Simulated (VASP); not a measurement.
All values below come from r2SCAN meta-GGA, VASP's PBE PAW potentials (set 64) (plane waves; VASP).

Input for VASP

**KPOINTS**
```
Automatic mesh
0
Gamma
6 6 6
0 0 0
```

**INCAR**
```
SYSTEM  =  W
PREC  =  Accurate; ENCUT  =  400; LREAL  =  .FALSE.
LASPH  =  .TRUE.
EDIFF  =  1E-6; NELM  =  100; ALGO  =  Normal
LMAXMIX  =  6; LMIXTAU  =  .TRUE.
ISMEAR  =  1; SIGMA  =  0.1
METAGGA  =  R2SCAN
IBRION  =  2; NSW  =  60; ISIF  =  3
EDIFFG  =  -0.02
LWAVE  =  .FALSE.; LCHARG  =  .FALSE.
```

File POSCAR:
```
W
1
    5.0349575969    -0.0000000000    -0.0000000000
    0.0000000000     5.0349575969     0.0000000000
    0.0000000000     0.0000000000     5.0349575969
W
8
Direct
  0.2500000000   0.0000000000   0.5000000000
  0.7500000000   0.0000000000   0.5000000000
  0.5000000000   0.7500000000   0.0000000000
  0.5000000000   0.2500000000   0.0000000000
  0.0000000000   0.5000000000   0.7500000000
  0.0000000000   0.5000000000   0.2500000000
  0.0000000000   0.0000000000   0.0000000000
  0.5000000000   0.5000000000   0.5000000000
```

POTCAR, in this order: W_sv (PBE.64 set). Program: vasp_std.

Problem. What will the output report for the number of irreducible k-points (NKPTS), number of bands (NBANDS), largest plane-wave count, number of space-group operations, FFT grid (NGX, NGY, NGZ)?

Solution. 
```
Property                                      Result
--------------------------------------  ------------
number of irreducible k-points (NKPTS)            20
number of bands (NBANDS)                          67
largest plane-wave count                        2360
number of space-group operations                  48
FFT grid (NGX, NGY, NGZ)                36 × 36 × 36
```

The structure comes from a computed database's W entry (Pm-3n); how it stands against other phases isn't given here. This run relaxes it. Symmetry was kept, so distortions that lower it aren't found.
